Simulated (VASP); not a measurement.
# Bi3SbO3 (Pmmm) in VASP: relaxation of cell and atoms with PBE

Aim: the relaxation of cell and atoms of Bi3SbO3 with PBE.

All numbers are computed with VASP 6.6.1; they aren't measurements. Logs are shortened: lines on timing, memory, paths and dates and some standing lists are left out, and cuts for length are marked.

### 1 The crystal as given

The structure is orthorhombic, space group Pmmm (No. 47). Conventional cell: a = 3.677 Å, b = 3.725 Å, c = 9.154 Å, α = 90.00°, β = 90.00°, γ = 90.00°. Around Sb (site symmetry mmm) lie 2 O at 1.59 Å. Bi (site symmetry mmm) has 6 O at 2.62 to 2.99 Å as nearest neighbours. Bi (site symmetry mm2) is surrounded by 5 O at 2.44 to 2.67 Å. Around O (site symmetry mmm) lie 6 Bi at 2.44 to 2.62 Å. O (site symmetry mm2) has 1 Sb at 1.59 Å as nearest neighbours.

The cell was built by a generator and needn't be a form met in nature.

### 2 Relaxation of cell and atoms, PBE

Input file INCAR:

```
  PREC = Normal
  ENCUT = 520
  EDIFF = 1E-4
  ISMEAR = 0
  SIGMA = 0.15
  LREAL = False
  LASPH = True
  NELM = 60
  ALGO = Fast
  ISIF = 3
  LWAVE = False
  LCHARG = False
  GGA = PE
  IBRION = 2
  NSW = 24
  EDIFFG = -0.08
```

Input file KPOINTS:

```
regular mesh
0
Gamma
  4 4 2
```

Input file POSCAR:

```
Bi3SbO3
1.0
    3.6770639600      0.0000000000      0.0000000000
    0.0000000000      3.7249692000      0.0000000000
    0.0000000000      0.0000000000      9.1537290600
Sb Bi O
1 3 3
Direct
    0.0000000000      0.0000000000      0.5000000000
    0.0000000000      0.0000000000      0.0000000000
    0.5000000000      0.5000000000      0.2669999900
    0.5000000000      0.5000000000      0.7330000100
    0.5000000000      0.5000000000      0.0000000000
    0.0000000000      0.0000000000      0.3263000000
    0.0000000000      0.0000000000      0.6737000000
```

Potentials or basis: VASP PAW PBE potentials, release 64 (Sb, Bi_d, O).

On the command line:

```
> cat potpaw_PBE.64/Sb/POTCAR potpaw_PBE.64/Bi_d/POTCAR potpaw_PBE.64/O/POTCAR > POTCAR
> mpirun -np 1 vasp_std > vasp.out
```

OUTCAR:

```text
PREC = Normal
   ENCUT = 520
   EDIFF = 1E-4
   ISMEAR = 0
   LREAL = False
   LASPH = True
   NELM = 60
   ISIF = 3
   GGA = PE
   IBRION = 2
   NSW = 24
   EDIFFG = -0.08

 ion  position               nearest neighbor table
   1  0.000  0.000  0.500-   6 1.59   7 1.59   3 3.38   4 3.38   3 3.38   4 3.38   3 3.38   4 3.38
                             3 3.38   4 3.38
   2  0.000  0.000  0.000-   5 2.62   5 2.62   5 2.62   5 2.62   4 3.58   4 3.58   3 3.58   4 3.58
                             3 3.58   3 3.58   4 3.58   3 3.58
   3  0.500  0.500  0.267-   5 2.44   6 2.67   6 2.67   6 2.67   6 2.67   1 3.38   1 3.38   1 3.38
                             1 3.38   2 3.58   2 3.58   2 3.58   2 3.58
   4  0.500  0.500  0.733-   5 2.44   7 2.67   7 2.67   7 2.67   7 2.67   1 3.38   1 3.38   1 3.38
                             1 3.38   2 3.58   2 3.58   2 3.58   2 3.58
   5  0.500  0.500  0.000-   3 2.44   4 2.44   2 2.62   2 2.62   2 2.62   2 2.62
   6  0.000  0.000  0.326-   1 1.59   3 2.67   3 2.67   3 2.67   3 2.67
   7  0.000  0.000  0.674-   1 1.59   4 2.67   4 2.67   4 2.67   4 2.67

  LATTYP: Found a simple orthorhombic cell.
 ALAT       =     3.6770639600
 B/A-ratio  =     1.0130281226
 C/A-ratio  =     2.4894125203

  Lattice vectors:

 A1 = (   3.6770639600,   0.0000000000,   0.0000000000)
 A2 = (   0.0000000000,   3.7249692000,   0.0000000000)
 A3 = (   0.0000000000,   0.0000000000,   9.1537290600)

Analysis of symmetry for initial positions (statically):
=====================================================================
 Subroutine PRICEL returns:
 Original cell was already a primitive cell.

 Routine SETGRP: Setting up the symmetry group for a
 simple orthorhombic supercell.

 Subroutine GETGRP returns: Found  8 space group operations
 (whereof  8 operations were pure point group operations)
 out of a pool of  8 trial point group operations.

The static configuration has the point symmetry D_2h.

Analysis of symmetry for dynamics (positions and initial velocities):
=====================================================================
 Subroutine PRICEL returns:
 Original cell was already a primitive cell.

 Routine SETGRP: Setting up the symmetry group for a
 simple orthorhombic supercell.

 Subroutine GETGRP returns: Found  8 space group operations
 (whereof  8 operations were pure point group operations)
 out of a pool of  8 trial point group operations.

The dynamic configuration has the point symmetry D_2h.

 Subroutine INISYM returns: Found  8 space group operations
 (whereof  8 operations are pure point group operations),
 and found     1 'primitive' translations

----------------------------------------------------------------------------------------

                                     Primitive cell

  volume of cell :     125.3782

  direct lattice vectors                    reciprocal lattice vectors
     3.677063960  0.000000000  0.000000000     0.271956107  0.000000000  0.000000000
     0.000000000  3.724969200  0.000000000     0.000000000  0.268458596  0.000000000
     0.000000000  0.000000000  9.153729060     0.000000000  0.000000000  0.109245095

  length of vectors
     3.677063960  3.724969200  9.153729060     0.271956107  0.268458596  0.109245095

  position of ions in fractional coordinates (direct lattice)
     0.000000000  0.000000000  0.500000000
     0.000000000  0.000000000  0.000000000
     0.500000000  0.500000000  0.266999990
     0.500000000  0.500000000  0.733000010
     0.500000000  0.500000000  0.000000000
     0.000000000  0.000000000  0.326300000
     0.000000000  0.000000000  0.673700000

  ion indices of the primitive-cell ions
   primitive index   ion index
                 1           1
                 2           2
                 3           3
                 4           4
                 5           5
                 6           6
                 7           7

----------------------------------------------------------------------------------------

 KPOINTS: regular mesh

Automatic generation of k-mesh.
 Grid dimensions read from file:
 generate k-points for:    4    4    2

 Generating k-lattice:

  Cartesian coordinates                     Fractional coordinates (reciprocal lattice)
     0.067989027  0.000000000  0.000000000     0.250000000  0.000000000  0.000000000
     0.000000000  0.067114649  0.000000000     0.000000000  0.250000000  0.000000000
     0.000000000  0.000000000  0.054622547     0.000000000  0.000000000  0.500000000

  Length of vectors
     0.067989027  0.067114649  0.054622547

  Shift w.r.t. Gamma in fractional coordinates (k-lattice)
     0.000000000  0.000000000  0.000000000

 Subroutine IBZKPT returns following result:
 ===========================================

 Found     18 irreducible k-points:

 Following reciprocal coordinates:
            Coordinates               Weight
  0.000000  0.000000  0.000000      1.000000
  0.250000  0.000000  0.000000      2.000000
  0.500000  0.000000  0.000000      1.000000
  0.000000  0.250000  0.000000      2.000000
  0.250000  0.250000  0.000000      4.000000
  0.500000  0.250000  0.000000      2.000000
[... 10 lines left out ...]
  0.250000  0.500000  0.500000      2.000000
  0.500000  0.500000  0.500000      1.000000
   k-points           NKPTS =     18   k-points in BZ     NKDIM =     18   number of bands    NBANDS=     40
   number of dos      NEDOS =    301   number of ions     NIONS =      7
   total plane-waves  NPLWV =  31104
   dimension x,y,z NGX =    24 NGY =   24 NGZ =   54
   dimension x,y,z NGXF=    48 NGYF=   48 NGZF=  108
   ions per type =               1   3   3
   NGX,Y,Z   is equivalent  to a cutoff of  10.85, 10.71,  9.81 a.u.
   NGXF,Y,Z  is equivalent  to a cutoff of  21.70, 21.42, 19.61 a.u.
 SYSTEM =  unknown system
   PREC   = normal    normal or accurate (medium, high low for compatibility)
   ISTART =      0    job   : 0-new  1-cont  2-samecut
   ICHARG =      2    charge: 1-file 2-atom 10-const
   ISPIN  =      1    spin polarized calculation?
   LNONCOLLINEAR =      F non collinear calculations
   LSORBIT =      F    spin-orbit coupling
   LASPH  =      T    aspherical Exc in radial PAW
   ENCUT  =  520.0 eV  38.22 Ry    6.18 a.u.   6.84  6.93 17.02*2*pi/ulx,y,z
   NELM   =     60;   NELMIN=  2; NELMDL= -5     # of ELM steps
   EDIFF  = 0.1E-03   stopping-criterion for ELM
   LREAL  =      F    real-space projection
   EDIFFG = -.8E-01   stopping-criterion for IOM
   NSW    =     24    number of steps for IOM
   IBRION =      2    ionic relax: 0-MD 1-quasi-New 2-CG
   NFREE  =      1    steps in history (QN), initial steepest desc. (CG)
   ISIF   =      3    stress and relaxation
   ISYM   =      2    0-nonsym 1-usesym 2-fastsym
   POTIM  = 0.5000    time-step for ionic-motion
   TEBEG  =    0.0;   TEEND  =   0.0 temperature during run
   PSTRESS=    0.0 pullay stress
   NELECT =      68.0000    total number of electrons
   NUPDOWN=      -1.0000    fix difference up-down
   EMIN   =  10.00;   EMAX   =-10.00  energy-range for DOS
   EFERMI =   0.00;   METHOD = LEGACY
   ISMEAR =     0;   SIGMA  =   0.15  broadening in eV -4-tet -1-fermi 0-gaus
   EFERMI_NEDOS =   21; number of points for ismear=-14 and -15
   IALGO  =     68    algorithm
   IMIX   =      4    mixing-type and parameters
     AMIX     =   0.40;   BMIX     =  1.00
     AMIX_MAG =   1.60;   BMIX_MAG =  1.00
  volume/ion in A,a.u.               =      17.91       120.87
  Fermi-wavevector in a.u.,A,eV,Ry     =   1.335069  2.522915 24.251163  1.782410
  Thomas-Fermi vector in A             =   2.463802
   LORBIT       =      0    0 simple, 1 ext, 2 COOP (PROOUT), +10 PAW based schemes
   GGA     = PE    functional components
   LHFCALC =     F    Hartree Fock is set to
   AEXX    =    0.0000 exact exchange contribution
   IVDW    =     0    specifies the selected vdW correction
   LEPSILON=     F    determine dielectric tensor
   LRPA    =     F    only Hartree local field effects (RPA)
 conjugate gradient relaxation of ions
 non-spin polarized calculation
 RMM-DIIS sequential band-by-band and
 Gauss-broadening in eV      SIGMA  =   0.15
  energy-cutoff  :      520.00
  volume of cell :      125.38
 maximum number of plane-waves:      3396
   NGX = 13   NGY = 13   NGZ = 35

--------------------------------------- Ionic step        1  -------------------------------------------

 number of electron      68.0000020 magnetization

 Free energy of the ion-electron system (eV)
  ---------------------------------------------------
  ext. energy  EPLUGINS =         0.00000000
  ---------------------------------------------------
  free energy    TOTEN  =       -24.01737017 eV

  energy without entropy =      -23.95001862  energy(sigma->0) =      -23.98369440

------------------------ aborting loop because EDIFF is reached ----------------------------------------

  FORCE on cell =-STRESS in cart. coord.  units (eV):
  Direction    XX          YY          ZZ          XY          YZ          ZX
  --------------------------------------------------------------------------------------
  -------------------------------------------------------------------------------------
  Total        6.4638002      6.8404482     79.9048673      0.0000000      0.0000000      0.0000000
  in kB       82.5993406     87.4124343   1021.0849916      0.0000000      0.0000000      0.0000000
  external PRESSURE =     397.0322555 kB  Pullay stress =       0.0000000 kB
[... 28 lines left out ...]
--------------------------------------- Ionic step        2  -------------------------------------------

 number of electron      67.9999967 magnetization

------------------------ aborting loop EDIFF was not reached (unconverged)  ----------------------------

  FORCE on cell =-STRESS in cart. coord.  units (eV):
  Direction    XX          YY          ZZ          XY          YZ          ZX
  --------------------------------------------------------------------------------------
  -------------------------------------------------------------------------------------
  Total        1.5548941     -0.3781116    -32.4066733      0.0000000      0.0000000      0.0000000
  in kB       11.7146863     -2.8487207   -244.1542532      0.0000000      0.0000000      0.0000000
  external PRESSURE =     -78.4294292 kB  Pullay stress =       0.0000000 kB
[... 28 lines left out ...]
--------------------------------------- Ionic step        3  -------------------------------------------

 number of electron      68.0000118 magnetization

------------------------ aborting loop EDIFF was not reached (unconverged)  ----------------------------

  FORCE on cell =-STRESS in cart. coord.  units (eV):
  Direction    XX          YY          ZZ          XY          YZ          ZX
  --------------------------------------------------------------------------------------
  -------------------------------------------------------------------------------------
  Total        0.0964607     -0.6016617    -16.3148581     -0.0000000      0.0000000      0.0000000
  in kB        0.7847475     -4.8947658   -132.7281009     -0.0000000      0.0000000      0.0000000
  external PRESSURE =     -45.6127064 kB  Pullay stress =       0.0000000 kB
[... 22 lines left out ...]
  FREE ENERGIE OF THE ION-ELECTRON SYSTEM (eV)
  ---------------------------------------------------
  free  energy   TOTEN  =        15.3856437999 eV

  energy  without entropy=       15.4350594292  energy(sigma->0) =       15.41035161

 E-fermi :   4.5354     XC(G=0):  -9.1057

 val. band max:        4.5213304063   @ k =   0.0000   0.2500   0.5000
 cond. band min:       4.5375773602   @ k =   0.2500   0.0000   0.5000
 fundamental gap:      0.0162469539
 Fermi energy:         4.5353840183

 k-point     1 :       0.0000    0.0000    0.0000
  band No.  band energies     occupation
      1     -19.5967      2.00000
      2     -19.5424      2.00000
      3     -19.5334      2.00000
      4     -19.5328      2.00000
      5     -19.5078      2.00000
      6     -19.2212      2.00000
[... 763 lines left out ...]
     39       6.4119      0.00000
     40       6.6876      0.00000

[... ionic steps 4 to 20 ...]

--------------------------------------- Ionic step       21  -------------------------------------------

 number of electron      67.9999993 magnetization

------------------------ aborting loop because EDIFF is reached ----------------------------------------
[... 77 lines left out ...]
--------------------------------------- Ionic step       23  -------------------------------------------

 number of electron      68.0000000 magnetization

 Free energy of the ion-electron system (eV)
  ---------------------------------------------------
  ext. energy  EPLUGINS =         0.00000000
  ---------------------------------------------------
  free energy    TOTEN  =       -34.73595624 eV

  energy without entropy =      -34.70510344  energy(sigma->0) =      -34.72052984

 E-fermi :   8.1954     XC(G=0): -10.7227

 val. band max:        8.1780130619   @ k =   0.0000   0.5000   0.0000
 cond. band min:       8.2079314435   @ k =   0.5000   0.0000   0.0000
 fundamental gap:      0.0299183816
 Fermi energy:         8.1954384486

 k-point     1 :       0.0000    0.0000    0.0000
  band No.  band energies     occupation
      1     -15.5440      2.00000
      2     -15.5439      2.00000
      3     -15.4392      2.00000
      4     -15.4291      2.00000
      5     -15.3539      2.00000
      6     -15.3538      2.00000
[... 797 lines left out ...]
  FREE ENERGIE OF THE ION-ELECTRON SYSTEM (eV)
  ---------------------------------------------------
  free  energy   TOTEN  =       -34.7359562425 eV

  energy  without entropy=      -34.7051034355  energy(sigma->0) =      -34.72052984

 reached required accuracy - stopping structural energy minimisation
```

It took 27 min on 1 thread of AMD EPYC 7R13 (Zen 3), shared host; peak memory 0.21 GiB.

Results:

```
Free energy                            : -34.7360 eV
Relaxed volume                         : 19.21 Å³/atom
Relaxed cell                           : a = 3.482 Å, b = 3.472 Å, c = 11.126 Å, α = 90.00°, β = 90.00°, γ = 90.00°
Space group after relaxing (to 0.05 Å) : P4/mmm (No. 123)
Energy gained by relaxing              : 1531.2 meV/atom
Ionic steps                            : 23
Pressure after relaxing                : 0.1 GPa
Largest force after relaxing           : 0.067 eV/Å
Band gap on the k mesh                 : none (metal or under the smearing width)
```

Forces in eV/Å, atoms in the order of the input:
```
Sb   0.000  0.000  0.000
Bi   0.000  0.000  0.000
Bi   0.000  0.000  0.067
Bi   0.000  0.000 -0.067
O    0.000  0.000  0.000
O    0.000  0.000  0.035
O    0.000  0.000 -0.035
```

Stress tensor (GPa, compression positive):
```
 0.12  0.00  0.00
 0.00  0.31  0.00
 0.00  0.00 -0.28
```

Step by step:
```tsv
step	energy change (eV)	largest force (eV/Å)	pressure (GPa)	volume (Å³)
1	0.0000	21.3692	39.70	125.38
2	200.9714	0.9635	-7.84	212.66
3	39.4030	0.0782	-4.56	196.94
4	-4.4368	0.6639	-16.94	189.88
5	-7.7003	0.5507	-8.59	156.67
6	-8.5045	0.9844	-0.39	142.41
7	-9.3115	0.7761	-6.24	148.02
8	-9.3354	0.9186	-5.12	145.86
9	-9.3356	0.9723	-4.77	145.13
10	-9.3339	1.0065	-4.33	144.73
11	-9.5364	1.0289	1.39	135.15
12	-9.5367	1.0305	1.62	134.61
13	-9.6683	1.0035	1.37	134.76
14	-10.0601	1.0615	0.09	135.15
15	-10.6706	0.3316	-0.78	135.71
16	-10.6710	0.0653	-0.90	135.66
17	-10.6739	0.1996	-0.79	135.69
18	-10.6255	0.2373	2.97	131.37
19	-10.7104	0.2232	0.57	133.95
20	-10.7041	0.0593	-1.53	136.69
21	-10.7166	0.1036	-0.50	135.04
22	-10.7165	0.0562	0.39	133.90
23	-10.7186	0.0672	0.05	134.50
```

Final structure:
```cif
data_structure
_symmetry_space_group_name_H-M 'P 1'
_symmetry_Int_Tables_number 1
_cell_length_a 3.4817
_cell_length_b 3.4723
_cell_length_c 11.1258
_cell_angle_alpha 90.000
_cell_angle_beta 90.000
_cell_angle_gamma 90.000
_cell_volume 134.50
loop_
_atom_site_label
_atom_site_type_symbol
_atom_site_fract_x
_atom_site_fract_y
_atom_site_fract_z
_atom_site_occupancy
Sb1 Sb 0.00000 0.00000 0.50000 1
Bi1 Bi 0.00000 0.00000 0.00000 1
Bi2 Bi 0.50000 0.50000 0.28325 1
Bi3 Bi 0.50000 0.50000 0.71675 1
O1 O 0.50000 0.50000 0.00000 1
O2 O 0.00000 0.00000 0.21551 1
O3 O 0.00000 0.00000 0.78449 1
```

Levels at points of the mesh, in eV from the Fermi level:
```tsv
k point	band 30	band 31	band 32	band 33	band 34	band 35	band 36	band 37	band 38	band 39
(0.00, 0.00, 0.00)	-2.73	-2.68	-2.50	0.28	1.31	1.36	2.88	4.09	4.12	4.58
(0.50, 0.00, 0.00)	-2.65	-2.53	-2.11	-1.14	-0.22	0.01	1.03	1.56	2.74	3.08
(0.00, 0.50, 0.00)	-2.65	-2.54	-2.12	-1.16	-0.25	-0.02	1.03	1.55	3.04	3.16
(0.50, 0.50, 0.00)	-3.29	-2.87	-2.85	-2.46	-0.66	0.17	0.75	0.77	1.09	2.53
(0.00, 0.00, 0.50)	-3.69	-2.69	-1.85	0.79	1.32	1.37	2.99	3.67	4.05	4.09
(0.50, 0.00, 0.50)	-3.05	-1.91	-1.87	-0.98	-0.49	-0.22	0.75	2.97	3.35	3.51
(0.00, 0.50, 0.50)	-3.05	-1.92	-1.88	-1.00	-0.49	-0.26	0.75	1.75	2.97	3.52
(0.50, 0.50, 0.50)	-3.36	-3.03	-2.89	-2.88	-0.16	0.49	0.73	0.75	2.60	3.85
```

Caveat: the k mesh is coarse (spacing up to 0.43 Å⁻¹), so the values aren't converged; spin-orbit coupling is left out, which moves the levels of the heavy elements; the relaxation stopped at a loose force limit of 0.08 eV/Å, so its end isn't a converged minimum.
